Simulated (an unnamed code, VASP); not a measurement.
# Te2Mo (2H-MoTe2 bilayer, 2H (AA')) in two plane-wave programs, part 2 of 2

One calculation is typed for both programs; each brings its own data sets. How far apart do they land? Of the first pair: The structure shown is the start of the unnamed-code relaxation below; VASP solves that cell, so the two are compared at the walk's first step.

VASP 6.6.1 and the unnamed code.

So far: Starting point; the unnamed code: relaxation, PBEsol with D3(BJ).

**3. VASP: single point, PBEsol with D3(BJ), start cell, pair 1**

Level of this step: PBEsol with D3(BJ), no spin polarisation; plane waves and PAW (Te, Mo_sv) (VASP).

The same cell, functional, mesh and smearing now go to VASP, with its own data sets.

Lines of VASP's logs that name or quote its potential files are left out.

File INCAR:

```
SYSTEM = Te2Mo
PREC = Accurate
ENCUT = 400
EDIFF = 1E-06
NELM = 120
ISMEAR = -1
SIGMA = 0.05
LREAL = .FALSE.
ALGO = Normal
GGA = PS
IVDW = 12
NBANDS = 32
LASPH = .TRUE.
LORBIT = 11
LWAVE = .FALSE.
LCHARG = .FALSE.
ISIF = 2
LDIPOL = .TRUE.
IDIPOL = 3
DIPOL = 0.5 0.5 0.5
LVHAR = .TRUE.
GGA_COMPAT = .FALSE.
EFERMI = MIDGAP
NELMDL = -8
KPAR = 2
```

File POSCAR:

```
Te2Mo
1.0
    3.5500000000      0.0000000000      0.0000000000
   -1.7750000000      3.0743900000      0.0000000000
    0.0000000000      0.0000000000     52.6482050000
Te Mo
4 2
Direct
    0.3333332791      0.6666665582      0.3969745977
    0.3333332791      0.6666665582      0.4686599097
    0.0000000000      0.0000000000      0.5313401093
    0.0000000000      0.0000000000      0.6030254023
    0.0000000000      0.0000000000      0.4328172442
    0.3333332791      0.6666665582      0.5671827558
```

File KPOINTS:

```
Automatic mesh
0
Gamma
12 12 1
0 0 0
```

PAW data sets: Te and Mo_sv (PBE family, release 64).

The run is started by

```
$ mpirun -np 2 vasp_std
```

Numbers of over 12 decimals in the logs are rounded to 6 here.

The program printed:

```text
[banner, memory and clock lines left out]
running    2 mpi-ranks, on    1 nodes
 distrk:  each k-point on    1 cores,    2 groups
 distr:  one band on    1 cores,    1 groups

 POSCAR found type information on POSCAR TeMo
 POSCAR found :  2 types and       6 ions
|                                                                             |
|               ----> ADVICE to this user running VASP <----                  |
|                                                                             |
|     You enforced a specific xc type in the INCAR file but a different       |
|     [... a line on the potential file left out ...]
|     I HOPE YOU KNOW WHAT YOU ARE DOING!                                     |
|                                                                             |

 LDA part: xc-table for (Slater+PW92), standard interpolation
|                                                                             |
|           W    W    AA    RRRRR   N    N  II  N    N   GGGG   !!!           |
|           W    W   A  A   R    R  NN   N  II  NN   N  G    G  !!!           |
|           W    W  A    A  R    R  N N  N  II  N N  N  G       !!!           |
|           W WW W  AAAAAA  RRRRR   N  N N  II  N  N N  G  GGG   !            |
|           WW  WW  A    A  R   R   N   NN  II  N   NN  G    G                |
|           W    W  A    A  R    R  N    N  II  N    N   GGGG   !!!           |
|                                                                             |
|     One of the lattice vectors is very long (>50 A), but AMIN is rather     |
|     large. This can spoil convergence since charge sloshing might occur     |
|     along the long lattice vector. If problems with convergence are         |
|     observed, try to decrease AMIN to a smaller value (e.g. 0.01).          |
|     Note: This warning only applies if the self-consistency cycle is        |
|     used.                                                                   |
|                                                                             |

 POSCAR, INCAR and KPOINTS ok, starting setup
 FFT: planning ... GRIDC
 FFT: planning ... GRID_SOFT
 FFT: planning ... GRID
 WAVECAR not read
 entering main loop
       N       E                     dE             d eps       ncg     rms          rms(c)
DAV:   1     0.372238704871E+03    0.37224E+03   -0.21165E+04  1568   0.986E+02
DAV:   2    -0.644704662069E+01   -0.37869E+03   -0.37296E+03  1688   0.244E+02
DAV:   3    -0.393607474596E+02   -0.32914E+02   -0.32527E+02  1544   0.665E+01
DAV:   4    -0.406952214028E+02   -0.13345E+01   -0.13227E+01  1752   0.131E+01
DAV:   5    -0.407184650373E+02   -0.23244E-01   -0.23191E-01  1600   0.203E+00
DAV:   6    -0.407192761500E+02   -0.81111E-03   -0.81073E-03  1760   0.312E-01
DAV:   7    -0.407192936757E+02   -0.17526E-04   -0.17519E-04  1592   0.519E-02
DAV:   8    -0.407192944931E+02   -0.81739E-06   -0.81726E-06  1496   0.869E-03    0.201E+01
DAV:   9    -0.398557553031E+02    0.86354E+00   -0.12790E+01  1344   0.169E+01    0.904E+00
DAV:  10    -0.398272750754E+02    0.28480E-01   -0.14949E+01  1376   0.155E+01    0.726E+00
DAV:  11    -0.390290593004E+02    0.79822E+00   -0.28524E+00  1416   0.741E+00    0.326E+00
DAV:  12    -0.390363436785E+02   -0.72844E-02   -0.64553E-01  1568   0.337E+00    0.163E+00
DAV:  13    -0.390072812793E+02    0.29062E-01   -0.15498E-01  1424   0.181E+00    0.377E-01
DAV:  14    -0.390073260124E+02   -0.44733E-04   -0.73352E-03  1616   0.406E-01    0.304E-01
[...]
DAV:  22    -0.390075575303E+02   -0.58480E-04   -0.20307E-06  1112   0.530E-03    0.872E-03
DAV:  23    -0.390076089102E+02   -0.51380E-04   -0.25581E-06  1088   0.481E-03    0.498E-03
DAV:  24    -0.390076303303E+02   -0.21420E-04   -0.11038E-06   960   0.409E-03    0.582E-03
DAV:  25    -0.390076534632E+02   -0.23133E-04   -0.39971E-07   888   0.197E-03    0.503E-03
DAV:  26    -0.390076642915E+02   -0.10828E-04   -0.23651E-07   904   0.132E-03    0.404E-03
DAV:  27    -0.390076711746E+02   -0.68831E-05   -0.17322E-07   800   0.186E-03    0.779E-04
DAV:  28    -0.390076741551E+02   -0.29805E-05   -0.10435E-07   816   0.108E-03    0.147E-03
DAV:  29    -0.390076748599E+02   -0.70483E-06   -0.13221E-08   728   0.462E-04
   1 F= -.41486378E+02 E0= -.41486365E+02  d E =-.276129E-04
```

OUTCAR, selected parts (step 3):

```text
ion  position               nearest neighbor table
   1  0.333  0.667  0.397-   5 2.79   5 2.79   5 2.79
   2  0.333  0.667  0.469-   5 2.79   5 2.79   5 2.79
   3  0.000  0.000  0.531-   6 2.79   6 2.79   6 2.79
   4  0.000  0.000  0.603-   6 2.79   6 2.79   6 2.79
   5  0.000  0.000  0.433-   1 2.79   1 2.79   1 2.79   2 2.79   2 2.79   2 2.79
   6  0.333  0.667  0.567-   3 2.79   4 2.79   3 2.79   4 2.79   3 2.79   4 2.79

  LATTYP: Found a hexagonal cell.
 ALAT       =     3.5500000000
 C/A-ratio  =    14.8304802817

 Subroutine GETGRP returns: Found 12 space group operations
 (whereof  6 operations were pure point group operations)

The static configuration has the point symmetry C_3v.
 The point group associated with its full space group is D_3d.

 Found     19 irreducible k-points:

   k-points           NKPTS =     19   k-points in BZ     NKDIM =     19   number of bands    NBANDS=     32

   dimension x,y,z NGX =    24 NGY =   24 NGZ =  350
   dimension x,y,z NGXF=    48 NGYF=   48 NGZF=  700

   ENCUT  =  400.0 eV  29.40 Ry    5.42 a.u.   5.79  5.79 85.86*2*pi/ulx,y,z

   NELECT =      52.0000    total number of electrons

 k-points in reciprocal lattice and weights: Automatic mesh
   0.00000000  0.00000000  0.00000000       0.007
   0.08333333  0.00000000  0.00000000       0.042
   0.16666667  0.00000000  0.00000000       0.042
   0.25000000  0.00000000  0.00000000       0.042
   0.33333333  0.00000000  0.00000000       0.042
   0.41666667  0.00000000  0.00000000       0.042
   0.50000000  0.00000000  0.00000000       0.021
   0.08333333  0.08333333  0.00000000       0.042
   0.16666667  0.08333333  0.00000000       0.083
[...]
0.33333333  0.25000000  0.00000000       0.083
   0.33333333  0.33333333  0.00000000       0.014

 dipolmoment           0.000000      0.000000     -0.000007 electrons x Angstroem

 average (electrostatic) potential at core
       1 -95.4160       2 -95.4406       3 -95.4406       4 -95.4162       5 -82.8065
       6 -82.8066

 E-fermi :  -1.0590

 k-point     1 :       0.0000    0.0000    0.0000
  band No.  band energies     occupation
    ...
     22      -2.2326      2.00000
     23      -2.2326      2.00000
     24      -2.2114      2.00000
     25      -2.2114      2.00000
     26      -1.5554      1.99990
     27       1.3651      0.00000
     28       1.3651      0.00000
     29       1.4705      0.00000
     30       1.4705      0.00000
     31       1.5804      0.00000
    ...

 k-point     2 :       0.0833    0.0000    0.0000
  band No.  band energies     occupation
    ...
     22      -2.3326      2.00000
     23      -2.3157      2.00000
     24      -2.2081      2.00000
     25      -2.1812      2.00000
     26      -1.5788      1.99994
     27       0.9873      0.00000
     28       1.0507      0.00000
     29       1.0896      0.00000
     30       1.1564      0.00000
     31       1.2919      0.00000
    ...

 k-point     3 :       0.1667    0.0000    0.0000
  band No.  band energies     occupation
    ...
     22      -2.6056      2.00000
     23      -2.5215      2.00000
     24      -2.3084      2.00000
     25      -2.2257      2.00000
     26      -1.8535      2.00000
     27       0.2247      0.00000
     28       0.3493      0.00000
     29       0.5037      0.00000
     30       0.6614      0.00000
     31       0.8726      0.00000
    ...

 Edisp (eV)   -2.47870

  Total      -8.26708    -8.26708   -11.32805     0.00000    -0.00000    -0.00000
  in kB     -23.05112   -23.05112   -31.58600     0.00000    -0.00000    -0.00000
  external pressure =      -25.90 kB  Pullay stress =        0.00 kB

  energy-cutoff  :      400.00
  volume of cell :      574.61
      direct lattice vectors                 reciprocal lattice vectors
     3.550000000  0.000000000  0.000000000     0.281690141  0.162633888  0.000000000
    -1.775000000  3.074390000  0.000000000     0.000000000  0.325267777  0.000000000
     0.000000000  0.000000000 52.648205000     0.000000000  0.000000000  0.018994000

 POSITION                                       TOTAL-FORCE (eV/Angst)
 -----------------------------------------------------------------------------------
      0.00000      2.04959     20.90000         0.000000      0.000000      1.382137
      0.00000      2.04959     24.67410        -0.000000     -0.000000     -1.168921
      0.00000      0.00000     27.97410         0.000000      0.000000      1.168921
      0.00000      0.00000     31.74821        -0.000000      0.000000     -1.382137
      0.00000      0.00000     22.78705         0.000000      0.000000     -0.000613
      0.00000      2.04959     29.86115        -0.000000     -0.000000      0.000613
 -----------------------------------------------------------------------------------
    total drift:                                0.000000      0.000840     -0.000665

  FREE ENERGIE OF THE ION-ELECTRON SYSTEM (eV)
  ---------------------------------------------------
  free  energy   TOTEN  =       -41.4863783554 eV

  energy  without entropy=      -41.4863507425  energy(sigma->0) =      -41.48636455

 vacuum level on the upper side and lower side of the slab         3.322         3.322

 total charge
# of ion       s       p       d       tot
------------------------------------------
    1        1.385   1.943   0.052   3.380
    2        1.388   1.934   0.056   3.377
    3        1.388   1.934   0.056   3.377
    4        1.385   1.943   0.052   3.380
    5        2.240   6.125   3.891  12.256
    6        2.240   6.125   3.891  12.256
--------------------------------------------------
tot         10.026  20.003   7.998  38.027

[... 3 further parts left out ...]
```

This run has no spin polarisation, so a moment on Mo, if there is one, isn't seen.

**4. Differences**

Known differences besides the potentials themselves: the unnamed code cuts the interaction across the vacuum, VASP repeats the sheet with a dipole correction (LDIPOL); the data sets hold 92 valence electrons in the unnamed code (on its default PAW (the set named soft_2) files) and 52 in VASP; the cutoff is 420 eV in the unnamed code and 400 eV in VASP; the unnamed code makes its cores anew for this functional, VASP keeps those of its PBE data sets. Total energies have different zeros and are not compared.

Forces (eV/Å; atoms numbered as in POSCAR):

```
atom       unnamed x, y, z          VASP x, y, z
 Te1   0.000, 0.000, 1.404   0.000, 0.000, 1.382
 Te2  0.000, 0.000, -1.191  0.000, 0.000, -1.169
 Te3   0.000, 0.000, 1.191   0.000, 0.000, 1.169
 Te4  0.000, 0.000, -1.404  0.000, 0.000, -1.382
 Mo5   0.000, 0.000, 0.000  0.000, 0.000, -0.001
 Mo6   0.000, 0.000, 0.000   0.000, 0.000, 0.001
```

The forces differ by 10 meV/Å r.m.s., which is 1.7 % of the r.m.s. force of 0.603 eV/Å (both taken over all components). Where the cell holds vacuum, a pressure given here is an average over it and none of the material.

**5. The unnamed code: relaxation, PBEsol with D3(BJ)**

This run makes the geometry at which the two programs are then compared.

The structure compared here is the end of the unnamed-code relaxation.

This is the run of step 2 again, met here at its other cell.

**6. VASP: single point, PBEsol with D3(BJ), relaxed cell, pair 2**

The same cell, functional, mesh and smearing now go to VASP, with its own data sets.

INCAR is that of step 3.

File POSCAR:

```
Te2Mo
1.0
    3.4387329403      0.0000000000      0.0000000000
   -1.7193664701      2.9780300831      0.0000000000
    0.0000000000      0.0000000000     52.6482052597
Te Mo
4 2
Direct
    0.3333333333      0.6666666667      0.4022054050
    0.3333333333      0.6666666667      0.4711963234
    0.0000000000      0.0000000000      0.5288036766
    0.0000000000      0.0000000000      0.5977945950
    0.0000000000      0.0000000000      0.4366645642
    0.3333333333      0.6666666667      0.5633354358
```

KPOINTS is that of step 3.

The run is started by

```
$ mpirun -np 2 vasp_std
```

The program printed:

```text
[banner, memory and clock lines left out]
running    2 mpi-ranks, on    1 nodes
[...]
[... a notice as in an earlier step ...]

 LDA part: xc-table for (Slater+PW92), standard interpolation
 [... a notice as in an earlier step ...]

 POSCAR, INCAR and KPOINTS ok, starting setup
[...]
entering main loop
       N       E                     dE             d eps       ncg     rms          rms(c)
DAV:   1     0.369772856384E+03    0.36977E+03   -0.21621E+04  1600   0.995E+02
DAV:   2    -0.931289067162E+01   -0.37909E+03   -0.37288E+03  1696   0.250E+02
DAV:   3    -0.395387579854E+02   -0.30226E+02   -0.29907E+02  1528   0.658E+01
DAV:   4    -0.406731958925E+02   -0.11344E+01   -0.11265E+01  1776   0.124E+01
[...]
DAV:  27    -0.392324974234E+02   -0.54633E-05   -0.24368E-07   816   0.205E-03    0.208E-03
DAV:  28    -0.392324995272E+02   -0.21039E-05   -0.61140E-08   768   0.904E-04    0.228E-03
DAV:  29    -0.392325001568E+02   -0.62955E-06   -0.16921E-08   704   0.488E-04
   1 F= -.41989008E+02 E0= -.41988967E+02  d E =-.814436E-04
```

From OUTCAR (step 6):

```text
 Edisp (eV)   -2.75651

  Total      -0.04682    -0.04682     0.03802    -0.00000     0.00000    -0.00000
  in kB      -0.13914    -0.13914     0.11299    -0.00000     0.00000    -0.00000
  external pressure =       -0.06 kB  Pullay stress =        0.00 kB

 POSITION                                       TOTAL-FORCE (eV/Angst)
 -----------------------------------------------------------------------------------
     -0.00000      1.98535     21.17539         0.000000     -0.000000     -0.033519
     -0.00000      1.98535     24.80764         0.000000      0.000000      0.033003
      0.00000      0.00000     27.84056        -0.000000     -0.000000     -0.033003
      0.00000      0.00000     31.47281         0.000000      0.000000      0.033519
      0.00000      0.00000     22.98961        -0.000000      0.000000      0.000288
     -0.00000      1.98535     29.65860         0.000000      0.000000     -0.000288
 -----------------------------------------------------------------------------------
    total drift:                                0.000000     -0.000000     -0.000000

  FREE ENERGIE OF THE ION-ELECTRON SYSTEM (eV)
  ---------------------------------------------------
  free  energy   TOTEN  =       -41.9890077797 eV

  energy  without entropy=      -41.9889263360  energy(sigma->0) =      -41.98896706

[... 1 part as in an earlier step ...]

[... 2 further parts left out ...]
[key lines of the parts left out:]
E-fermi :  -0.7244
```

**7. Side by side**

What differs besides the data sets and the points named for the pairs above, as far as they apply: the data sets hold 92 valence electrons in the unnamed code (on its default PAW (the set named soft_2) files) and 52 in VASP. Total energies have different zeros and are not compared.

Compared:

```
              quantity  unnamed  VASP  difference
gap on the k mesh (eV)   0.704  0.695      +0.009
```

The largest component of a force difference here is 32 meV/Å. A gap on the mesh is an upper bound, since the band edges may lie between its points. Where the cell holds vacuum, a pressure given here is an average over it and none of the material.

**8. What came out**

```json
{
  "r.m.s. force difference (single point, PBEsol with D3(BJ), start cell, pair 1)": "1.7 % of the r.m.s. force",
  "r.m.s. force difference (single point, PBEsol with D3(BJ), relaxed cell, pair 2)": "15 meV/Å"
}
```

In words: The r.m.s. force difference is 15 meV/Å (single point, PBEsol with D3(BJ), relaxed cell, pair 2), beyond the 12 meV/Å picked in this series as the mark of a large difference. The data sets hold unlike numbers of valence electrons (92 in the unnamed code and 52 in VASP), so part of the differences may come from the potentials. What causes the difference of the single point, PBEsol with D3(BJ), relaxed cell, pair 2 pair stays open here. Such differences can come from data sets, numerical settings and the points named under the comparisons, not from the functional's error against experiment.

[Lines on the potential files, build, host, timing and source positions are cut from VASP's logs without a mark.]

[Logs are printed without paths, hosts, clocks, repeated set-up lines and the standing remarks that a program may print on its own settings, such as how far it seeks lower states.]

[Hosts, paths, dates, database ids (printed as entryN), source tags and the programs' standing remarks are cut or masked in the printed files.]

[VASP runs that did not converge can be left out without a line of their own.]
